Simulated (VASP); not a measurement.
OSZICAR of a VASP run on FeO (space group Fm-3m):

File OSZICAR:
```
       N       E                     dE             d eps       ncg     rms          rms(c)
DAV:   1     0.232647096060E+03    0.23265E+03   -0.11858E+04  1376   0.153E+03
DAV:   2     0.704858714296E+01   -0.22560E+03   -0.21818E+03  1372   0.375E+02
DAV:   3    -0.304281903091E+02   -0.37477E+02   -0.36332E+02  2076   0.163E+02
DAV:   4    -0.320379842821E+02   -0.16098E+01   -0.15606E+01  1890   0.328E+01
DAV:   5    -0.320728753532E+02   -0.34891E-01   -0.30861E-01  1894   0.408E+00    0.230E+01
DAV:   6    -0.274567496239E+02    0.46161E+01   -0.80240E+01  2254   0.123E+02    0.289E+01
DAV:   7    -0.266865563102E+02    0.77019E+00   -0.72900E+00  1906   0.613E+01    0.143E+01
DAV:   8    -0.267987925984E+02   -0.11224E+00   -0.20238E+00  2116   0.146E+01    0.900E+00
DAV:   9    -0.268054352446E+02   -0.66426E-02   -0.35954E-01  2214   0.569E+00    0.103E+00
DAV:  10    -0.268377259531E+02   -0.32291E-01   -0.93214E-02  2260   0.494E+00    0.431E-01
DAV:  11    -0.268440000362E+02   -0.62741E-02   -0.10806E-02  2050   0.155E+00    0.233E-01
DAV:  12    -0.268459682258E+02   -0.19682E-02   -0.22200E-03  2052   0.776E-01    0.107E-01
DAV:  13    -0.268465849486E+02   -0.61672E-03   -0.14201E-03  1932   0.317E-01    0.431E-02
DAV:  14    -0.268466032204E+02   -0.18272E-04   -0.39259E-05  1520   0.920E-02    0.180E-02
DAV:  15    -0.268466066487E+02   -0.34283E-05   -0.14724E-05  2140   0.387E-02    0.834E-03
DAV:  16    -0.268466078183E+02   -0.11696E-05   -0.15122E-06  1026   0.194E-02    0.347E-03
DAV:  17    -0.268466077675E+02    0.50788E-07   -0.76433E-07   738   0.138E-02
   1 F= -.26846608E+02 E0= -.26843780E+02  d E =-.565600E-02  mag=     0.0000
```

### Question
Which electronic solver shows in the log?

### Answer
It is blocked Davidson (ALGO = Normal, or the opening steps of other solvers). The INCAR had ALGO = Normal.

### Question
How was spin treated?

### Answer
Collinear spin (ISPIN = 2): the summary line carries one mag value, 0.00 μB in the cell. That is the total, not a sign of a non-magnetic state: the run was set antiferromagnetic (MAGMOM = 4.0 -4.0 0.0 0.0) and ended with 3.66 and -3.66 μB on the two Fe atoms.

### Question
Can the final energy be trusted as converged?

### Answer
Self-consistency was reached. It stopped with EDIFF = 1E-6, NELM = 100 (PBE GGA + U (Dudarev), plane waves, VASP's PBE PAW potentials (set 64)).

The structure is a typed FeO crystal (Fm-3m). The cell was not relaxed at this level. The k-mesh is coarse (spacing up to 0.48 per Å, 2π included), so the numbers may not be converged in it. The run is one of a series of settings (LDAU = .TRUE., LDAUJ = 0 0, LDAUL = 2 -1, LDAUTYPE = 2, LDAUU = 3.0 0 against the base run), some of them coarse on purpose. This run ended without a gap, while real FeO is an insulator. A gapless solution with U can be a metastable orbital state.
